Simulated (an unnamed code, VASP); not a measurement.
# K47Br29F18: VASP beside the unnamed code

One calculation is typed for both programs; each brings its own data sets. How far apart do they land? Of the first pair: The structure shown is the start of the unnamed-code relaxation below; VASP solves that cell, so the two are compared at the walk's first step.

Main program and level: unnamed code; plane waves, with VASP 6.6.1 beside it; PBE.

### 1. Starting point

The cell holds 94 atoms: 47 K, 18 F and 29 Br. Its edges and angles: a = 15.650 Å, b = 15.650 Å, c = 15.650 Å, α = 90.0°, β = 90.0°, γ = 90.0°.

### 2. The unnamed code: relaxation, PBE

The unnamed code runs on its default PAW (the set named soft_2) files.

The two programs are compared at the cell with which this relaxation starts, whose forces are those of its first step.

File input.yaml:

```yaml
crystal:
  lattice:
    - [15.6503, 0.0, 0.0]
    - [0.0, 15.6503, 0.0]
    - [0.0, 0.0, 15.6503]
  atoms:
    - { symbol: K, position: [0.22845, 0.58451, 0.31129] }
    - { symbol: K, position: [0.08694, 0.00422, 0.03656] }
    - { symbol: K, position: [0.84609, 0.1005, 0.24081] }
    - { symbol: K, position: [0.57217, 0.77369, 0.4058] }
    - { symbol: K, position: [0.77933, 0.99239, 0.55766] }
    - { symbol: K, position: [0.76786, 0.28831, 0.80333] }
    - { symbol: K, position: [0.48636, 0.07111, 0.97911] }
    - { symbol: K, position: [0.59183, 0.19109, 0.44686] }
    - { symbol: K, position: [0.28289, 0.00816, 0.72743] }
    - { symbol: K, position: [0.32548, 0.74458, 0.80024] }
    - { symbol: K, position: [0.26777, 0.66667, 0.54921] }
    - { symbol: K, position: [0.77696, 0.5827, 0.14941] }
    - { symbol: K, position: [0.82593, 0.72118, 0.52542] }
    - { symbol: K, position: [0.74575, 0.0522, 0.86776] }
    - { symbol: K, position: [0.4998, 0.55673, 0.91392] }
    - { symbol: K, position: [0.24611, 0.4206, 0.61218] }
    - { symbol: K, position: [0.19945, 0.72498, 0.06903] }
    - { symbol: K, position: [0.15712, 0.92895, 0.40456] }
    - { symbol: K, position: [0.16319, 0.27301, 0.17195] }
    - { symbol: K, position: [0.82343, 0.78979, 0.97655] }
    - { symbol: K, position: [0.27333, 0.35138, 0.91142] }
    - { symbol: K, position: [0.95761, 0.38269, 0.86328] }
    - { symbol: K, position: [0.6776, 0.54056, 0.78993] }
    - { symbol: K, position: [0.01114, 0.76267, 0.22919] }
    - { symbol: K, position: [0.55434, 0.81074, 0.94924] }
    - { symbol: K, position: [0.73832, 0.36978, 0.30601] }
    - { symbol: K, position: [0.10566, 0.22258, 0.7373] }
    - { symbol: K, position: [0.44048, 0.2725, 0.22886] }
    - { symbol: K, position: [0.90926, 0.25915, 0.13785] }
    - { symbol: K, position: [0.51906, 0.97876, 0.61227] }
[... 58 atom lines left out ...]
    - { symbol: Br, position: [0.08789, 0.35161, 0.00427] }
    - { symbol: Br, position: [0.27423, 0.12522, 0.09696] }
    - { symbol: Br, position: [0.19657, 0.88519, 0.91148] }
    - { symbol: Br, position: [0.4247, 0.64618, 0.39654] }
    - { symbol: Br, position: [0.00695, 0.752, 0.48746] }
    - { symbol: Br, position: [0.46429, 0.94362, 0.80716] }
kpoints:
  mp_grid: { grid: [1, 1, 1] }
hamiltonian:
  xc: pbe
scf:
  occupations: { method: gaussian, width: 0.025 }
output:
  forces: true
relax:
  f_tol: 0.05
  max_steps: 95
  cell: {}
```

The run is started by

```sh
dft run input.yaml --threads 4 --pin off --max-ram 8192MiB --backend cpu --events-out ev --progress --plain --runs-dir out
```

Numbers of over 12 decimals in the logs are rounded to 6 here.

Output:

```text
Engine: dft, aarch64-unknown-linux-gnu
Pseudopotentials: kind: paw
Pseudopotential: K, paw, valence charge 9, recommended cutoff 420 eV (normal), K.paw
Pseudopotential: F, paw, valence charge 7, recommended cutoff 420 eV (normal), F.paw
Pseudopotential: Br, paw, valence charge 7, recommended cutoff 420 eV (normal), Br.paw
Functional definition: PBE
  parameter kappa = 0.804
  parameter beta = 0.066725
  exchange = pbe_x(kappa = kappa, mu = beta*pi^2/3)
  correlation = pbe_c(beta = beta)
Crystal: 94 atoms, lattice volume = 3833.258 Å³
Basis set: ecut = 420 eV, 74773 PW (Γ), exchange–correlation on 216×216×216 points (8 copies of the dense FFT grid, shifted against one another)
Bands: 470, of which v1, the nominal top of the filled ones, is band 376 counted from 1 (375 counted from 0)
Symmetry: 1 space group operations
Space group: P1 (ITA 1), of the structure as read, at distance tolerance 1.6e-4 Å
k-points: 1
Non-local potential: K, projectors of the file, l = 0: 3, l = 1: 2, l = 2: 2
Non-local potential: F, projectors of the file, l = 0: 2, l = 1: 2, l = 2: 1
Non-local potential: Br, projectors of the file, l = 0: 2, l = 1: 2, l = 2: 2
PAW form: soft (Blöchl's): semilocal exchange-correlation on the pseudo side does not see the compensation charge
PAW one-centre angular grid: K, 110 points (default); XC on 64 Gauss nodes
PAW one-centre angular grid: F, 110 points (default); XC on 64 Gauss nodes
PAW one-centre angular grid: Br, 110 points (default); XC on 64 Gauss nodes
Initial density: superposition of atomic densities (neutral atoms: chi_scale 0, normalization atom), corrected by the library's trained network
Initial wavefunctions: pseudopotential atomic-orbital guess
Functional: x = pbe(κ = 0.804, μ = 0.219515), c = pbe(β = 0.066725)
SCF iter   1: F=—  HF=-167667.743530 eV  |F-HF|=—  |Δ(HF+E_count)|=         —  Δρ=9.31e-4  dr2=1.17e-1  ethr=1.77e-3  ⟨swp⟩=7.0  Hψ=1965  notcnv=0  defer=78
preconditioner: auto → Resta (q_TF=auto, 2.080 Å⁻¹)  ε∞=2.3  [insulator: Δε(μ)=2.751 eV  Ē_g=13.053 eV  σ=0.025 eV  W_gap=1.00  n_scr=586 (ndim 8)  ℏωp=15.0 eV  f_vac=0.273  D(μ)=0.00/eV (n_scr^D=0)  ε∞_Penn≈2.3]
SCF iter   2: F=—  HF=-167667.726998 eV  |F-HF|=—  |Δ(HF+E_count)|=   1.65e-2  Δρ=5.21e-4  dr2=2.77e-2  ethr=1.56e-5  ⟨swp⟩=3.0  Hψ=871  notcnv=0  defer=87
SCF iter   3: F=—  HF=-167667.723626 eV  |F-HF|=—  |Δ(HF+E_count)|=   3.37e-3  Δρ=4.77e-4  dr2=9.58e-3  ethr=3.68e-6  ⟨swp⟩=2.0  Hψ=717  notcnv=0  defer=87
SCF iter   4: F=—  HF=-167667.721899 eV  |F-HF|=—  |Δ(HF+E_count)|=   1.73e-3  Δρ=1.75e-4  dr2=1.38e-3  ethr=1.27e-6  ⟨swp⟩=2.0  Hψ=717  notcnv=0  defer=87
SCF iter   5: F=—  HF=-167667.721828 eV  |F-HF|=—  |Δ(HF+E_count)|=   7.09e-5  Δρ=4.25e-5  dr2=1.00e-4  ethr=1.84e-7  ⟨swp⟩=2.0  Hψ=708  notcnv=0  defer=87
SCF iter   6: F=—  HF=-167667.721798 eV  |F-HF|=—  |Δ(HF+E_count)|=   2.97e-5  Δρ=3.49e-5  dr2=3.42e-5  ethr=1.34e-8  ⟨swp⟩=2.0  Hψ=710  notcnv=0  defer=87
SCF iter   7: F=—  HF=-167667.726352 eV  |F-HF|=—  |Δ(HF+E_count)|=   4.55e-3  Δρ=1.11e-5  dr2=3.88e-6  ethr=4.55e-9  ⟨swp⟩=2.0  Hψ=810  notcnv=0  defer=87
SCF iter   8: F=—  HF=-167667.726353 eV  |F-HF|=—  |Δ(HF+E_count)|=   1.13e-6  Δρ=2.67e-6  dr2=3.08e-7  ethr=5.16e-10  ⟨swp⟩=2.0  Hψ=708  notcnv=0  defer=87
SCF iter   9: F=—  HF=-167667.726353 eV  |F-HF|=—  |Δ(HF+E_count)|=   4.07e-7  Δρ=2.91e-6  dr2=2.18e-7  ethr=1.33e-11  ⟨swp⟩=4.0  Hψ=1361  notcnv=0
SCF iter  10: F=-167667.726353 eV  HF=-167667.726353 eV  |F-HF|=6.66e-9  |Δ(HF+E_count)|=   3.07e-8  Δρ=3.25e-7  dr2=4.78e-9  ethr=1.33e-11  ⟨swp⟩=2.0  Hψ=1226  notcnv=0
SCF 1 converged in 10 iterations: F = -167667.726353 eV  dr2 = 4.78e-9
  greatest PAW one-centre occupation: 0.987 electrons in one spin orbital (limit 2), on the K atom at site 2 (counted from 0), in its partial waves of l = 0
relax step   1: F+E_penalty+E_count = -167667.72635344 eV  Δ(F+E_penalty+E_count) = +0.000e0 eV  max|allowed force component| = 9.464e-1 eV/Å  Δτ_max = 0.0000 Å  P = -0.574 GPa  Ω = 3833.258 Å³  (10 SCF iters, dr2 threshold 1.00e-7 eV, accepted)
Crystal: 94 atoms, lattice volume = 3713.520 Å³
Basis set: ecut = 420 eV, 72527 PW (Γ), exchange–correlation on 216×216×216 points (8 copies of the dense FFT grid, shifted against one another)
Initial density: handed on by an earlier stage of this run
Initial wavefunctions: those handed on with the density
iter 1 solved again at ethr=4.81e-4 eV; its pass at ethr=3.10e-3 eV (dr2=3.62e0 eV) is discarded
SCF iter   1: F=—  HF=-167672.902548 eV  |F-HF|=—  |Δ(HF+E_count)|=         —  Δρ=1.09e-2  dr2=3.66e0  ethr=4.81e-4  ⟨swp⟩=6.0  Hψ=2273  notcnv=0
preconditioner: auto → Resta (q_TF=auto, 2.091 Å⁻¹)  ε∞=2.3  [insulator: Δε(μ)=3.212 eV  Ē_g=13.148 eV  σ=0.025 eV  W_gap=1.00  n_scr=586 (ndim 8)  ℏωp=15.2 eV  f_vac=0.257  D(μ)=0.00/eV (n_scr^D=0)  ε∞_Penn≈2.3]
[...]
atom  87  Br    -0.00415320     0.00328551    -0.00227918
  atom  88  Br    -0.00021928    -0.00619873    -0.00222000
  atom  89  Br    -0.01493874     0.00804294     0.02310137
  atom  90  Br    -0.00432107    -0.00196434     0.00236655
  atom  91  Br    -0.00355703     0.00022810    -0.00518111
  atom  92  Br    -0.00299000     0.00133634     0.00334656
  atom  93  Br     0.00299087     0.00908337     0.00373136
  atom  94  Br     0.00231160    -0.00541596     0.00337089
  max |Σ_I F_I| component: 1.36e-5 eV/Å
--- Stress (GPa, compression-positive) ---
        0.013211      -0.002469      -0.000596
       -0.002469       0.023378       0.009123
       -0.000596       0.009123       0.017801
  P = ⅓ Tr σ = 0.0181 GPa (0.181 kbar)
--- Relaxed structure (29 steps of the walk, 29 accepted, 2 SCFs on fresh bases) ---
  F+E_penalty+E_count = -167680.24355148 eV   max|allowed force component| = 4.743e-2 eV/Å   (the final SCF, on the basis selected at the relaxed cell)
  cell:  # Å, volume = 3346.4710 Å³
    - [14.443492, -0.653045, 0.184553]
    - [-0.653045, 15.200441, -0.399481]
    - [0.184553, -0.399481, 15.284695]
  atoms:
    - { symbol: K, position: [0.223485, 0.565648, 0.330395] }
    - { symbol: K, position: [0.099138, -0.00326403, 0.093223] }
    - { symbol: K, position: [0.848996, 0.037895, 0.289141] }
    - { symbol: K, position: [0.582905, 0.764456, 0.399553] }
    - { symbol: K, position: [0.849221, 1.065623, 0.576380] }
    - { symbol: K, position: [0.762263, 0.321729, 0.813659] }
    - { symbol: K, position: [0.416719, 0.068104, 0.946087] }
    - { symbol: K, position: [0.623247, 0.164841, 0.435494] }
    - { symbol: K, position: [0.290626, -0.00108616, 0.717958] }
    - { symbol: K, position: [0.271309, 0.758612, 0.810461] }
    - { symbol: K, position: [0.191201, 0.653077, 0.543408] }
    - { symbol: K, position: [0.752774, 0.572711, 0.167724] }
    - { symbol: K, position: [0.785125, 0.802762, 0.528522] }
    - { symbol: K, position: [0.728139, 0.041010, 0.802306] }
    - { symbol: K, position: [0.482434, 0.560063, 0.864458] }
    - { symbol: K, position: [0.215975, 0.418988, 0.592657] }
    - { symbol: K, position: [0.175835, 0.631676, 0.122329] }
    - { symbol: K, position: [0.232908, 0.916546, 0.433121] }
    - { symbol: K, position: [0.197008, 0.331486, 0.175128] }
    - { symbol: K, position: [0.818612, 0.820277, 0.986389] }
    - { symbol: K, position: [0.275154, 0.395627, 0.851453] }
    - { symbol: K, position: [1.002414, 0.364193, 0.838760] }
    - { symbol: K, position: [0.699188, 0.572694, 0.791872] }
    - { symbol: K, position: [0.018704, 0.763887, 0.291361] }
[...]
- { symbol: K, position: [0.500993, 0.675628, 0.629624] }
    - { symbol: K, position: [0.911885, 0.566444, 0.394114] }
    - { symbol: K, position: [0.978815, 0.329162, 0.612793] }
    - { symbol: K, position: [0.525576, 0.456206, 0.463565] }
    - { symbol: K, position: [0.050960, 0.366891, 0.394877] }
    - { symbol: K, position: [0.182419, 0.165571, 0.412498] }
    - { symbol: K, position: [0.347386, 0.894801, 0.104366] }
    - { symbol: K, position: [0.976439, 0.884568, 0.700521] }
    - { symbol: F, position: [0.421262, 0.434276, 0.954849] }
    - { symbol: F, position: [0.837671, 0.477245, 0.263889] }
    - { symbol: F, position: [0.258161, 0.281828, 0.316932] }
    - { symbol: F, position: [0.812825, 0.926312, 0.666595] }
    - { symbol: F, position: [0.923514, 0.445801, 0.510255] }
    - { symbol: F, position: [0.569354, 0.688766, 0.785176] }
    - { symbol: F, position: [0.494175, 0.946081, 0.029405] }
    - { symbol: F, position: [0.152763, 0.501889, 0.470671] }
    - { symbol: F, position: [0.705186, 0.906506, 0.906085] }
    - { symbol: F, position: [0.122622, 0.276823, 0.528216] }
    - { symbol: F, position: [0.252880, 0.500183, 0.181358] }
    - { symbol: F, position: [0.023195, 0.328318, 0.219534] }
    - { symbol: F, position: [0.882178, 0.422385, 0.727965] }
    - { symbol: F, position: [0.057373, 0.598923, 0.281155] }
    - { symbol: F, position: [0.625533, 0.421600, 0.829715] }
    - { symbol: F, position: [0.133473, 0.354200, 0.730960] }
    - { symbol: F, position: [0.607423, 0.801647, 0.568832] }
    - { symbol: F, position: [0.629716, 0.334784, 0.443710] }
    - { symbol: Br, position: [0.697864, 0.966876, 0.430152] }
    - { symbol: Br, position: [0.319841, 0.193061, 0.804198] }
    - { symbol: Br, position: [1.063250, 0.985886, 0.305786] }
    - { symbol: Br, position: [0.885685, 0.029734, 0.073677] }
    - { symbol: Br, position: [0.926509, 0.168619, 0.761006] }
    - { symbol: Br, position: [0.617984, 0.188855, 0.925767] }
    - { symbol: Br, position: [0.873240, 0.719711, 0.797949] }
    - { symbol: Br, position: [0.839159, 0.413479, 0.00394898] }
    - { symbol: Br, position: [0.547501, 0.423608, 0.215885] }
    - { symbol: Br, position: [0.113933, 0.011134, 0.586969] }
    - { symbol: Br, position: [0.421918, 0.460849, 0.672438] }
    - { symbol: Br, position: [0.784458, 0.726642, 0.321371] }
    - { symbol: Br, position: [0.971443, 0.709990, 0.084295] }
    - { symbol: Br, position: [0.708246, 0.580649, 0.573022] }
    - { symbol: Br, position: [0.135301, 0.595757, 0.740946] }
    - { symbol: Br, position: [0.867307, 0.216368, 0.429441] }
    - { symbol: Br, position: [0.644769, 0.640656, 1.006386] }
    - { symbol: Br, position: [0.396755, 0.081012, 0.446872] }
    - { symbol: Br, position: [0.325017, 0.819902, 0.607310] }
    - { symbol: Br, position: [0.681057, 0.157449, 0.219027] }
    - { symbol: Br, position: [0.670069, 0.185967, 0.646743] }
    - { symbol: Br, position: [0.350674, 0.694666, -0.012564] }
    - { symbol: Br, position: [0.256720, 0.782853, 0.266143] }
    - { symbol: Br, position: [0.122207, 0.454032, -0.00667454] }
    - { symbol: Br, position: [0.294381, 0.112246, 0.123406] }
    - { symbol: Br, position: [0.205849, 0.929579, 0.910171] }
    - { symbol: Br, position: [0.411871, 0.622236, 0.437721] }
    - { symbol: Br, position: [0.000176226, 0.743952, 0.519567] }
    - { symbol: Br, position: [0.500780, 0.950307, 0.776481] }
```

Wall time 27 min (4 threads of Arm Neoverse V1, shared host); peak memory 4.6 GiB.

### 3. VASP: single point, PBE, start cell, pair 1

The same cell, functional, mesh and smearing now go to VASP, with its own data sets.

Lines of VASP's logs that name or quote its potential files are left out.

File INCAR:

```
SYSTEM = K47Br29F18
PREC = Accurate
ENCUT = 520
EDIFF = 1E-06
NELM = 120
ISMEAR = 0
SIGMA = 0.025
LREAL = Auto
ALGO = Normal
GGA = PE
NBANDS = 448
LORBIT = 11
LWAVE = .FALSE.
LCHARG = .FALSE.
ISIF = 2
LASPH = .TRUE.
GGA_COMPAT = .FALSE.
EFERMI = MIDGAP
NCORE = 2
```

File POSCAR:

```
K47Br29F18
1.0
   15.6503000000      0.0000000000      0.0000000000
    0.0000000000     15.6503000000      0.0000000000
    0.0000000000      0.0000000000     15.6503000000
K F Br
47 18 29
Direct
    0.2284492949      0.5845127569      0.3112911574
    0.0869376306      0.0042171716      0.0365615995
    0.8460924072      0.1005028658      0.2408068855
    0.5721679457      0.7736912391      0.4058005278
    0.7793269139      0.9923899222      0.5576570417
    0.7678574852      0.2883075724      0.8033328435
    0.4863612838      0.0711104579      0.9791122215
    0.5918289106      0.1910889887      0.4468604436
    0.2828891459      0.0081595880      0.7274301451
    0.3254825786      0.7445799761      0.8002402510
    0.2677712248      0.6666709264      0.5492099193
    0.7769627419      0.5826980952      0.1494092765
    0.8259330492      0.7211810636      0.5254212379
    0.7457492828      0.0521970825      0.8677597235
    0.4997987259      0.5567305419      0.9139185830
    0.2461102982      0.4205989662      0.6121799582
    0.1994530456      0.7249829077      0.0690274308
    0.1571215887      0.9289470489      0.4045609349
    0.1631917599      0.2730107410      0.1719519754
    0.8234283049      0.7897867773      0.9765499703
    0.2733302237      0.3513798458      0.9114202284
    0.9576110362      0.3826891497      0.8632805761
    0.6775972346      0.5405583280      0.7899273496
    0.0111371667      0.7626690862      0.2291904948
    0.5543408114      0.8107384523      0.9492405896
    0.7383181153      0.3697820489      0.3060069136
    0.1056593164      0.2225772030      0.7373021603
    0.4404771794      0.2724995687      0.2288582327
    0.9092605254      0.2591515818      0.1378503926
    0.5190571427      0.9787607905      0.6122694134
[... 58 atom lines left out ...]
    0.0878896890      0.3516098733      0.0042682888
    0.2742311649      0.1252180469      0.0969629975
    0.1965713117      0.8851906992      0.9114777353
    0.4247011239      0.6461793065      0.3965419193
    0.0069519434      0.7519983642      0.4874603043
    0.4642914193      0.9436176942      0.8071602461
```

File KPOINTS:

```
Automatic mesh
0
Gamma
1 1 1
0 0 0
```

PAW data sets: K_sv, F and Br (PBE family, release 64).

The run is started by

```sh
mpirun -np 8 vasp_gam
```

Output:

```text
[banner, memory and clock lines left out]
running    8 mpi-ranks, on    1 nodes
[...]
LDA part: xc-table for (Slater+PW92), standard interpolation
 POSCAR, INCAR and KPOINTS ok, starting setup
[...]
entering main loop
       N       E                     dE             d eps       ncg     rms          rms(c)
DAV:   1     0.817713830327E+04    0.81771E+04   -0.37673E+05   944   0.152E+03
DAV:   2     0.573688276104E+03   -0.76035E+04   -0.74231E+04  1160   0.425E+02
DAV:   3    -0.315134996814E+03   -0.88882E+03   -0.88588E+03  1120   0.128E+02
DAV:   4    -0.348996333826E+03   -0.33861E+02   -0.33768E+02  1040   0.278E+01
[...]
DAV:  20    -0.308610690321E+03   -0.22766E-07   -0.46086E-05  1128   0.133E-02    0.753E-03
DAV:  21    -0.308610691422E+03   -0.11010E-05   -0.20107E-05  1072   0.717E-03    0.526E-03
DAV:  22    -0.308610691266E+03    0.15531E-06   -0.24438E-06   760   0.292E-03
   1 F= -.30861069E+03 E0= -.30861069E+03  d E =0.000000E+00
```

OUTCAR, selected parts (step 3):

```text
  FREE ENERGIE OF THE ION-ELECTRON SYSTEM (eV)
  ---------------------------------------------------
  free  energy   TOTEN  =      -308.6106912662 eV

  energy  without entropy=     -308.6106912662  energy(sigma->0) =     -308.61069127
```

The run ends at a pressure of -0.57 GPa, with forces up to 1.2 eV/Å.

(Continued in part 2 of 2.)

[Lines on the potential files, build, host, timing and source positions are cut from VASP's logs without a mark.]

[Logs are printed without paths, hosts, clocks, repeated set-up lines and the standing remarks that a program may print on its own settings, such as how far it seeks lower states.]

[Hosts, paths, dates, database ids (printed as entryN), source tags and the programs' standing remarks are cut or masked in the printed files.]

[VASP runs that did not converge can be left out without a line of their own.]
